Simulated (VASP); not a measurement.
# LaSb (P6_3/mmc) in VASP: settings compared

The runs below take LaSb through single point, with r2SCAN, HSE06, r2SCAN+D4.

Everything below comes from runs of VASP 6.6.1. Logs are shortened: lines on timing, memory, paths and dates and some standing lists are left out, and cuts for length are marked.

### 1 The cell of the first run

It takes space group P6_3/mmc (No. 194, hexagonal). The conventional cell has a = 5.555 Å, b = 5.555 Å, c = 6.501 Å, α = 90.00°, β = 90.00°, γ = 120.00°. Within 4.2 Å of La (site symmetry -6m2) lie 5 Sb at 3.21 to 3.25 Å. Sb (site symmetry -6m2) has 5 La at 3.21 to 3.25 Å within 4.2 Å.

### 2 Single point, r2SCAN

POSCAR

```
LaSb
1.0
    5.5549876350      0.0000000000      0.0000000000
   -2.7774938175      4.8107604096      0.0000000000
    0.0000000000      0.0000000000      6.5013663283
La Sb
2 2
Direct
    0.3333333333      0.6666666667      0.2500000000
    0.6666666667      0.3333333333      0.7500000000
    0.6666666667      0.3333333333      0.2500000000
    0.3333333333      0.6666666667      0.7500000000
```

INCAR.step1

```
PREC = Accurate ; ENCUT = 520
ISMEAR = -1 ; SIGMA = 0.02
LREAL = False ; LASPH = True
NELM = 100 ; NBANDS = 24
GGA = PE ; ALGO = Normal
EDIFF = 1E-4 ; LWAVE = True
LCHARG = False
```

INCAR.step2

```
PREC = Accurate ; ENCUT = 520
EDIFF = 1E-7 ; ISMEAR = -1
SIGMA = 0.02 ; LREAL = False
LASPH = True ; NELM = 100
ALGO = Normal ; ISIF = 2
LWAVE = False ; LCHARG = False
METAGGA = R2SCAN ; LMIXTAU = True
NBANDS = 24 ; ISTART = 1
```

KPOINTS

```
regular mesh
0
Gamma
  6 6 4
```

Potentials or basis: VASP PAW PBE potentials, release 64 (La, Sb).

On the command line:

```
cat potpaw_PBE.64/La/POTCAR potpaw_PBE.64/Sb/POTCAR > POTCAR
cp INCAR.step1 INCAR
mpirun -np 1 vasp_std > vasp.out
cp INCAR.step2 INCAR
mpirun -np 1 vasp_std > vasp.out
```

OUTCAR:

```text
PREC = Accurate
   ENCUT = 520
   EDIFF = 1E-7
   ISMEAR = -1
   LREAL = False
   LASPH = True
   NELM = 100
   ISIF = 2
   METAGGA = R2SCAN
   ISTART = 1

 ion  position               nearest neighbor table
   1  0.333  0.667  0.250-   3 3.21   3 3.21   3 3.21   4 3.25   4 3.25
   2  0.667  0.333  0.750-   4 3.21   4 3.21   4 3.21   3 3.25   3 3.25
   3  0.667  0.333  0.250-   1 3.21   1 3.21   1 3.21   2 3.25   2 3.25
   4  0.333  0.667  0.750-   2 3.21   2 3.21   2 3.21   1 3.25   1 3.25

  LATTYP: Found a hexagonal cell.
 ALAT       =     5.5549876350
 C/A-ratio  =     1.1703655805

  Lattice vectors:

 A1 = (   5.5549876350,   0.0000000000,   0.0000000000)
 A2 = (  -2.7774938175,   4.8107604096,   0.0000000000)
 A3 = (   0.0000000000,   0.0000000000,   6.5013663283)

Analysis of symmetry for initial positions (statically):
=====================================================================
 Subroutine PRICEL returns:
 Original cell was already a primitive cell.

 Routine SETGRP: Setting up the symmetry group for a
 hexagonal supercell.

 Subroutine GETGRP returns: Found 24 space group operations
 (whereof 12 operations were pure point group operations)
 out of a pool of 24 trial point group operations.

The static configuration has the point symmetry D_3d.
 The point group associated with its full space group is D_6h.

Analysis of symmetry for dynamics (positions and initial velocities):
=====================================================================
 Subroutine PRICEL returns:
 Original cell was already a primitive cell.

 Routine SETGRP: Setting up the symmetry group for a
 hexagonal supercell.

 Subroutine GETGRP returns: Found 24 space group operations
 (whereof 12 operations were pure point group operations)
 out of a pool of 24 trial point group operations.

The dynamic configuration has the point symmetry D_3d.
 The point group associated with its full space group is D_6h.

 Subroutine INISYM returns: Found 24 space group operations
 (whereof 12 operations are pure point group operations),
 and found     1 'primitive' translations

----------------------------------------------------------------------------------------

                                     Primitive cell

  volume of cell :     173.7407

  direct lattice vectors                    reciprocal lattice vectors
     5.554987635  0.000000000  0.000000000     0.180018403  0.103933673  0.000000000
    -2.777493817  4.810760410  0.000000000     0.000000000  0.207867346  0.000000000
     0.000000000  0.000000000  6.501366328     0.000000000  0.000000000  0.153813822

  length of vectors
     5.554987635  5.554987635  6.501366328     0.207867346  0.207867346  0.153813822

  position of ions in fractional coordinates (direct lattice)
     0.333333333  0.666666667  0.250000000
     0.666666667  0.333333333  0.750000000
     0.666666667  0.333333333  0.250000000
     0.333333333  0.666666667  0.750000000

  ion indices of the primitive-cell ions
   primitive index   ion index
                 1           1
                 2           2
                 3           3
                 4           4

----------------------------------------------------------------------------------------

 KPOINTS: regular mesh

Automatic generation of k-mesh.
 Grid dimensions read from file:
 generate k-points for:    6    6    4

 Generating k-lattice:

  Cartesian coordinates                     Fractional coordinates (reciprocal lattice)
     0.030003067  0.017322279  0.000000000     0.166666667  0.000000000  0.000000000
     0.000000000  0.034644558  0.000000000     0.000000000  0.166666667  0.000000000
     0.000000000  0.000000000  0.038453455     0.000000000  0.000000000  0.250000000

  Length of vectors
     0.034644558  0.034644558  0.038453455

  Shift w.r.t. Gamma in fractional coordinates (k-lattice)
     0.000000000  0.000000000  0.000000000

 Subroutine IBZKPT returns following result:
 ===========================================

 Found     21 irreducible k-points:

 Following reciprocal coordinates:
            Coordinates               Weight
  0.000000  0.000000  0.000000      1.000000
  0.166667  0.000000  0.000000      6.000000
  0.333333  0.000000  0.000000      6.000000
  0.500000  0.000000  0.000000      3.000000
  0.166667  0.166667  0.000000      6.000000
  0.333333  0.166667  0.000000     12.000000
[... 13 lines left out ...]
  0.333333  0.166667  0.500000     12.000000
  0.333333  0.333333  0.500000      2.000000
   k-points           NKPTS =     21   k-points in BZ     NKDIM =     21   number of bands    NBANDS=     24
   number of dos      NEDOS =    301   number of ions     NIONS =      4
   total plane-waves  NPLWV =  84672
   dimension x,y,z NGX =    42 NGY =   42 NGZ =   48
   dimension x,y,z NGXF=    84 NGYF=   84 NGZF=   96
   ions per type =               2   2
   NGX,Y,Z   is equivalent  to a cutoff of  12.57, 12.57, 12.27 a.u.
[... 66 lines left out ...]
 k-point     1 :       0.0000    0.0000    0.0000
  band No.  band energies     occupation
      1     -29.4957      2.00000
      2     -29.4743      2.00000
      3     -12.8337      2.00000
      4     -12.8015      2.00000
      5     -12.8015      2.00000
      6     -12.7249      2.00000
[... 16 lines left out ...]
     23       6.8104      0.00000
     24       6.8124      0.00000

 k-point     2 :       0.1667    0.0000    0.0000
  band No.  band energies     occupation
      1     -29.4941      2.00000
      2     -29.4753      2.00000
      3     -12.8216      2.00000
      4     -12.8145      2.00000
      5     -12.8078      2.00000
      6     -12.7445      2.00000
[... 16 lines left out ...]
     23       6.8173      0.00000
     24       6.8235      0.00000

 k-point     3 :       0.3333    0.0000    0.0000
  band No.  band energies     occupation
      1     -29.4902      2.00000
      2     -29.4778      2.00000
      3     -12.8397      2.00000
      4     -12.8198      2.00000
      5     -12.7908      2.00000
      6     -12.7836      2.00000
[... 16 lines left out ...]
     23       6.7989      0.00000
     24       6.8310      0.00000

 k-point     4 :       0.5000    0.0000    0.0000
  band No.  band energies     occupation
      1     -29.4873      2.00000
      2     -29.4801      2.00000
      3     -12.8518      2.00000
      4     -12.8255      2.00000
      5     -12.8032      2.00000
      6     -12.7664      2.00000
[... 16 lines left out ...]
     23       6.7893      0.00000
     24       6.8267      0.00000

 k-point     5 :       0.1667    0.1667    0.0000
  band No.  band energies     occupation
      1     -29.4913      2.00000
      2     -29.4771      2.00000
      3     -12.8289      2.00000
      4     -12.8216      2.00000
      5     -12.7998      2.00000
      6     -12.7723      2.00000
[... 16 lines left out ...]
     23       6.7998      0.00000
     24       6.8201      0.00000

 k-point     6 :       0.3333    0.1667    0.0000
  band No.  band energies     occupation
      1     -29.4873      2.00000
      2     -29.4801      2.00000
      3     -12.8443      2.00000
      4     -12.8304      2.00000
      5     -12.8032      2.00000
      6     -12.7665      2.00000
[... 16 lines left out ...]
     23       6.7962      0.00000
     24       6.8282      0.00000
[... 298 lines left out ...]
 k-point    18 :       0.5000    0.0000    0.5000
  band No.  band energies     occupation
      1     -29.4839      2.00000
      2     -29.4839      2.00000
      3     -12.9083      2.00000
      4     -12.9083      2.00000
      5     -12.7754      2.00000
      6     -12.7754      2.00000
[... 16 lines left out ...]
     23       6.7099      0.00000
     24       6.7099      0.00000

 k-point    19 :       0.1667    0.1667    0.5000
  band No.  band energies     occupation
      1     -29.4844      2.00000
      2     -29.4844      2.00000
      3     -12.8702      2.00000
      4     -12.8702      2.00000
      5     -12.7727      2.00000
      6     -12.7727      2.00000
[... 16 lines left out ...]
     23       6.7965      0.00000
     24       6.7966      0.00000

 k-point    20 :       0.3333    0.1667    0.5000
  band No.  band energies     occupation
      1     -29.4839      2.00000
      2     -29.4839      2.00000
      3     -12.9050      2.00000
      4     -12.9050      2.00000
      5     -12.7807      2.00000
      6     -12.7807      2.00000
[... 16 lines left out ...]
     23       6.7476      0.00000
     24       6.7476      0.00000

 k-point    21 :       0.3333    0.3333    0.5000
  band No.  band energies     occupation
      1     -29.4837      2.00000
      2     -29.4837      2.00000
      3     -12.9128      2.00000
      4     -12.9128      2.00000
      5     -12.7876      2.00000
      6     -12.7876      2.00000
[... 16 lines left out ...]
     23       6.7558      0.00000
     24       6.7558      0.00000

------------------------ aborting loop because EDIFF is reached ----------------------------------------

  FORCE on cell =-STRESS in cart. coord.  units (eV):
  Direction    XX          YY          ZZ          XY          YZ          ZX
  --------------------------------------------------------------------------------------
  -------------------------------------------------------------------------------------
  Total       -0.0314283     -0.0314283     -0.0684995      0.0000000     -0.0000000      0.0000000
  in kB       -0.2898214     -0.2898214     -0.6316789      0.0000000     -0.0000000      0.0000000
  external PRESSURE =      -0.4037739 kB  Pullay stress =       0.0000000 kB

 VOLUME and BASIS-vectors are now :
 -----------------------------------------------------------------------------
  energy-cutoff  :      520.00
  volume of cell :      173.74
      direct lattice vectors                 reciprocal lattice vectors
     5.554987635  0.000000000  0.000000000     0.180018403  0.103933673  0.000000000
    -2.777493817  4.810760410  0.000000000     0.000000000  0.207867346  0.000000000
     0.000000000  0.000000000  6.501366328     0.000000000  0.000000000  0.153813822

 POSITION                                       TOTAL-FORCE (eV/Angst)
 -----------------------------------------------------------------------------------
     -0.00000      3.20717      1.62534         0.000000     -0.000000      0.000000
      2.77749      1.60359      4.87602        -0.000000      0.000000      0.000000
      2.77749      1.60359      1.62534        -0.000000      0.000000      0.000000
     -0.00000      3.20717      4.87602         0.000000      0.000000      0.000000
 -----------------------------------------------------------------------------------
    total drift:                                0.000000     -0.000000      0.000000

  FREE ENERGIE OF THE ION-ELECTRON SYSTEM (eV)
  ---------------------------------------------------
  free  energy   TOTEN  =      -115.9709035399 eV

  energy  without entropy=     -115.9708268366  energy(sigma->0) =     -115.97086519
```

It took 9 min on 1 thread of AMD EPYC 9R45 (Zen 5), shared host; peak memory 0.34 GiB.

Results:

| Item | Value |
| --- | --- |
| Free energy | -115.9709 eV |
| Pressure | 0.0 GPa |
| Band gap on the k mesh | 0.16 eV (least direct gap 0.55 eV) |

Caveat: the PAW data sets were made with another functional, which shifts forces and pressure a little; spin-orbit coupling is left out, which moves the levels of the heavy elements.

### 3 Single point, HSE06

POSCAR is that of step 2.

INCAR.step1

```
PREC     = Accurate       # precision mode
ENCUT    = 520            # plane-wave cutoff, eV
EDIFF    = 1E-5           # SCF threshold, eV
ISMEAR   = -1             # smearing method
SIGMA    = 0.02           # smearing width, eV
LREAL    = False          # projectors in reciprocal space
LASPH    = True           # aspherical terms in the spheres
NELM     = 100            # most SCF steps
ALGO     = Normal         # electronic algorithm
ISIF     = 2              # what is computed and relaxed
LWAVE    = True           # write WAVECAR
LCHARG   = False          # write CHGCAR
NBANDS   = 24             # bands
GGA      = PE             # functional
```

INCAR.step2

```
PREC     = Accurate       # precision mode
ENCUT    = 520            # plane-wave cutoff, eV
EDIFF    = 1E-6           # SCF threshold, eV
ISMEAR   = -1             # smearing method
SIGMA    = 0.02           # smearing width, eV
LREAL    = False          # projectors in reciprocal space
LASPH    = True           # aspherical terms in the spheres
NELM     = 100            # most SCF steps
ALGO     = Normal         # electronic algorithm
ISIF     = 2              # what is computed and relaxed
LWAVE    = False          # write WAVECAR
LCHARG   = False          # write CHGCAR
GGA      = PE             # functional
LHFCALC  = True           # exact exchange
HFSCREEN = 0.2079         # screening, 1/A
PRECFOCK = Normal       
NBANDS   = 24             # bands
ISTART   = 1
```

KPOINTS

```
regular mesh
0
Gamma
  3 3 2
```

Potentials or basis: VASP PAW PBE potentials, release 64 (La, Sb).

On the command line:

```
cat potpaw_PBE.64/La/POTCAR potpaw_PBE.64/Sb/POTCAR > POTCAR
cp INCAR.step1 INCAR
mpirun -np 1 vasp_std > vasp.out
cp INCAR.step2 INCAR
mpirun -np 1 vasp_std > vasp.out
```

Run time: 13 min. Hardware: 1 thread of AMD EPYC 9R45 (Zen 5), shared host; peak memory 0.4 GiB.

Results (log left out):

| Property | Result |
| --- | --- |
| Free energy | -25.1317 eV |
| Pressure | -0.5 GPa |
| Band gap on the k mesh | 0.16 eV (least direct gap 0.68 eV) |

Stress tensor (GPa, compression positive):
```
-0.75  0.00  0.00
 0.00 -0.75  0.00
 0.00  0.00  0.00
```

Levels at points of the mesh, in eV from the valence-band top:
```csv
k point,band 14,band 15,band 16,band 17,band 18,band 19
"(0.00, 0.00, 0.00)",-1.96,-1.89,0.00,1.08,1.08,1.66
"(0.00, 0.00, 0.50)",-2.24,-2.24,-2.24,2.47,2.47,2.71
```

Caveat: the k points lie up to 0.48 Å⁻¹ apart; the PAW data sets were made with another functional, which shifts forces and pressure a little; spin-orbit coupling is left out, which moves the levels of the heavy elements; an odd mesh through Γ misses points on the zone boundary, where band edges can lie.

### 4 Single point, r2SCAN

POSCAR is that of step 3.

INCAR.step1

```
SYSTEM = LaSb
  PREC = Accurate
  ENCUT = 520
  ISMEAR = -1
  SIGMA = 0.02
  LREAL = .False.
  LASPH = .True.
  NELM = 100
  NBANDS = 24
  GGA = PE
  ALGO = Normal
  EDIFF = 1E-4
  LWAVE = .True.
  LCHARG = .False.
```

INCAR.step2

```
SYSTEM = LaSb
  PREC = Accurate
  ENCUT = 520
  EDIFF = 1E-6
  ISMEAR = -1
  SIGMA = 0.02
  LREAL = .False.
  LASPH = .True.
  NELM = 100
  ALGO = Normal
  ISIF = 2
  LWAVE = .False.
  LCHARG = .True.
  METAGGA = R2SCAN
  LMIXTAU = .True.
  LELF = .True.
  LVHAR = .True.
  NBANDS = 24
  ISTART = 1
```

KPOINTS

```
Automatic mesh
0
Gamma
  6 6 4
  0 0 0
```

On the command line:

```
cat potpaw_PBE.64/La/POTCAR potpaw_PBE.64/Sb/POTCAR > POTCAR
cp INCAR.step1 INCAR
mpirun -np 1 vasp_std > vasp.out
cp INCAR.step2 INCAR
mpirun -np 1 vasp_std > vasp.out
```

Run time: 5.6 min. Hardware: 1 thread of AMD EPYC 9R45 (Zen 5), shared host; peak memory 0.34 GiB.

Results (log left out):

```yaml
Free_energy: -115.9709 eV
Pressure: -0.1 GPa
Band_gap_on_the_k_mesh: 0.16 eV (least direct gap 0.55 eV)
```

Levels at points of the mesh, in eV from the valence-band top:
| k point | band 12 | band 13 | band 14 | band 15 | band 16 | band 17 | band 18 | band 19 | band 20 | band 21 |
| --- | --- | --- | --- | --- | --- | --- | --- | --- | --- | --- |
| (0.00, 0.00, 0.00) | -1.80 | -1.71 | -1.71 | -1.49 | 0.00 | 0.98 | 0.98 | 1.43 | 1.97 | 1.97 |
| (0.50, 0.00, 0.00) | -1.56 | -1.34 | -1.27 | -1.10 | -0.66 | 0.60 | 1.22 | 1.38 | 1.89 | 2.06 |
| (0.00, 0.00, 0.50) | -2.26 | -1.93 | -1.93 | -1.93 | -1.93 | 1.81 | 1.81 | 1.89 | 1.89 | 1.89 |
| (0.50, 0.00, 0.50) | -2.83 | -1.62 | -1.62 | -1.31 | -1.31 | 1.53 | 1.53 | 1.88 | 1.88 | 1.98 |

Caveat: the PAW data sets were made with another functional, which shifts forces and pressure a little; spin-orbit coupling is left out, which moves the levels of the heavy elements.

### 5 Single point, r2SCAN+D4

POSCAR is that of step 4.

INCAR.step1

```
SYSTEM = LaSb
PREC     = Accurate       ! precision mode
ENCUT    = 520            ! plane-wave cutoff, eV
ISMEAR   = -1             ! smearing method
SIGMA    = 0.02           ! smearing width, eV
LREAL    = .FALSE.        ! projectors in reciprocal space
LASPH    = .TRUE.         ! aspherical terms in the spheres
NELM     = 100            ! most SCF steps
NBANDS   = 24             ! bands
GGA      = PE             ! functional
ALGO     = Normal         ! electronic algorithm
EDIFF    = 1E-4           ! SCF threshold, eV
LWAVE    = .TRUE.         ! write WAVECAR
LCHARG   = .FALSE.        ! write CHGCAR
```

INCAR.step2

```
SYSTEM = LaSb
PREC     = Accurate       ! precision mode
ENCUT    = 520            ! plane-wave cutoff, eV
EDIFF    = 1E-6           ! SCF threshold, eV
ISMEAR   = -1             ! smearing method
SIGMA    = 0.02           ! smearing width, eV
LREAL    = .FALSE.        ! projectors in reciprocal space
LASPH    = .TRUE.         ! aspherical terms in the spheres
NELM     = 100            ! most SCF steps
ALGO     = Normal         ! electronic algorithm
ISIF     = 2              ! what is computed and relaxed
LWAVE    = .FALSE.        ! write WAVECAR
LCHARG   = .TRUE.         ! write CHGCAR
METAGGA  = R2SCAN         ! meta-GGA
LMIXTAU  = .TRUE.       
IVDW     = 13             ! dispersion correction
VDW_S6   = 1.0          
VDW_S8   = 0.6018749    
VDW_A1   = 0.51559235   
VDW_A2   = 5.77342911   
LELF     = .TRUE.         ! ELF
LVHAR    = .TRUE.       
NBANDS   = 24             ! bands
ISTART   = 1
```

KPOINTS

```
regular mesh
0
G
  6 6 4
  0 0 0
```

On the command line:

```
cat potpaw_PBE.64/La/POTCAR potpaw_PBE.64/Sb/POTCAR > POTCAR
cp INCAR.step1 INCAR
mpirun -np 1 vasp_std > vasp.out
cp INCAR.step2 INCAR
mpirun -np 1 vasp_std > vasp.out
```

Run time: 5.5 min. Hardware: 1 thread of AMD EPYC 9R45 (Zen 5), shared host; peak memory 0.34 GiB.

The run converged. Its results:

```yaml
Free_energy: -116.3786 eV
Pressure: -0.5 GPa
Band_gap_on_the_k_mesh: 0.16 eV (least direct gap 0.55 eV)
Dispersion_energy_per_atom: -0.102 eV
```

Levels at points of the mesh, in eV from the valence-band top:
```
           k point  band 12  band 13  band 14  band 15  band 16  band 17  band 18  band 19  band 20  band 21
(0.00, 0.00, 0.00)    -1.80    -1.71    -1.71    -1.49     0.00     0.98     0.98     1.43     1.97     1.97
(0.50, 0.00, 0.00)    -1.56    -1.34    -1.27    -1.10    -0.66     0.60     1.22     1.38     1.89     2.06
(0.00, 0.00, 0.50)    -2.26    -1.93    -1.93    -1.93    -1.93     1.81     1.81     1.89     1.89     1.89
(0.50, 0.00, 0.50)    -2.83    -1.62    -1.62    -1.31    -1.31     1.53     1.53     1.88     1.88     1.98
```

Caveat: the PAW data sets were made with another functional, which shifts forces and pressure a little; spin-orbit coupling is left out, which moves the levels of the heavy elements.

### 6 Summary

| level | k mesh | grid for exact exchange (PRECFOCK) | share of exact exchange | screening parameter | gap on the mesh (eV) | pressure (GPa) |
| --- | --- | --- | --- | --- | --- | --- |
| r2SCAN | 6 × 6 × 4 | - | - | - | 0.16 | -0.1 |
| HSE06 | 3 × 3 × 2 | Normal | 0.25 | 0.2079 1/Å | 0.16 | -0.5 |
| r2SCAN+D4 | 6 × 6 × 4 | - | - | - | 0.16 | -0.5 |

Alike in all rows: task single point; potentials or basis VASP PAW PBE potentials, release 64 (La, Sb); no spin polarisation; cell as given; cutoff (eV) 520; smearing fermi-dirac 0.02 eV.

Caveats: some runs use coarse meshes; the PAW data sets were made with another functional, which shifts forces and pressure a little; spin-orbit coupling is left out, which moves the levels of the heavy elements; an odd mesh through Γ misses points on the zone boundary, where band edges can lie (at least some runs).

Absolute energies hang on the potentials; compare differences alone.
